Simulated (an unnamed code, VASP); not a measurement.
# BeB3: VASP beside the unnamed code

The input INCAR:

```
PREC = Accurate ; ENCUT = 520
EDIFF = 1E-6 ; ISMEAR = 0
SIGMA = 0.1 ; LREAL = F
LASPH = T ; NELM = 100
ALGO = Normal ; ISIF = 2
LWAVE = F ; LCHARG = F
GGA = PE ; NBANDS = 14
```

KPOINTS

```
Automatic mesh
0
Gamma
  6 6 6
```

File POSCAR:

```
BeB3
1.0
    2.9802289300      0.0000000000      0.0000000000
    0.0000000000      2.9802289300      0.0000000000
    0.0000000000      0.0000000000      2.9802289300
Be B
1 3
Direct
    0.0000000000      0.0000000000      0.0000000000
    0.0000000000      0.5000000000      0.5000000000
    0.5000000000      0.5000000000      0.0000000000
    0.5000000000      0.0000000000      0.5000000000
```

Input for the unnamed code:

```yaml
crystal:
  lattice:
    - [2.98022893, 0.0, 0.0]
    - [0.0, 2.98022893, 0.0]
    - [0.0, 0.0, 2.98022893]
  atoms:
    - { symbol: Be, position: [0.0, 0.0, 0.0] }
    - { symbol: B, position: [0.0, 0.5, 0.5] }
    - { symbol: B, position: [0.5, 0.5, 0.0] }
    - { symbol: B, position: [0.5, 0.0, 0.5] }
basis:
  ecutwfc: 420
kpoints:
  mp_grid: { grid: [6, 6, 6] }
hamiltonian:
  xc: pbe
scf:
  occupations: { method: gaussian, width: 0.1 }
  lower_state_search: "off"
output:
  forces: true
  stress: true
  eigenvalues: true
```

Change from the starting cell: species swapped into the CeTl3 type (Pm-3m, No. 221).

Alike in both runs: task single point; functional PBE; k mesh 6 × 6 × 6; occupations gaussian, width 0.1 eV; no spin polarisation.

```csv
,VASP,unnamed code
version,VASP 6.6.1,unnamed code
potentials or method,"VASP PAW PBE potentials, release 64 (Be, B)","scalar-relativistic, plane waves, PAW"
plane-wave cutoff (eV),520,420
valence electrons in the cell,11,11
```

The unnamed code gave:

```
gap on the k mesh at the Fermi level (eV) : none
pressure (GPa)                            : -12.9
```

Q: Which values does VASP return?

A: gap on the k mesh at the Fermi level (eV): none; pressure (GPa): -12.8.

A gap of «none» marks a metal or a gap that the smearing closes.

Cost of the runs:

|  | VASP | unnamed code |
| --- | --- | --- |
| wall time | not given | 0.47 s |
| run on | 1 core | 1 thread |
| processor | Intel Xeon 6975P-C (Granite Rapids) | Intel Xeon Platinum 8375C (Ice Lake) |
| launch command | `mpirun -np 1 vasp_std > vasp.out` | `dft run input.yaml --threads 1 --pin off --max-ram 2048MiB --backend cpu --events-out ev --progress --plain --runs-dir out` |

Each run was timed once on a shared host, so it is rough. A run may also have computed things that aren't shown. The unnamed code was a development build.
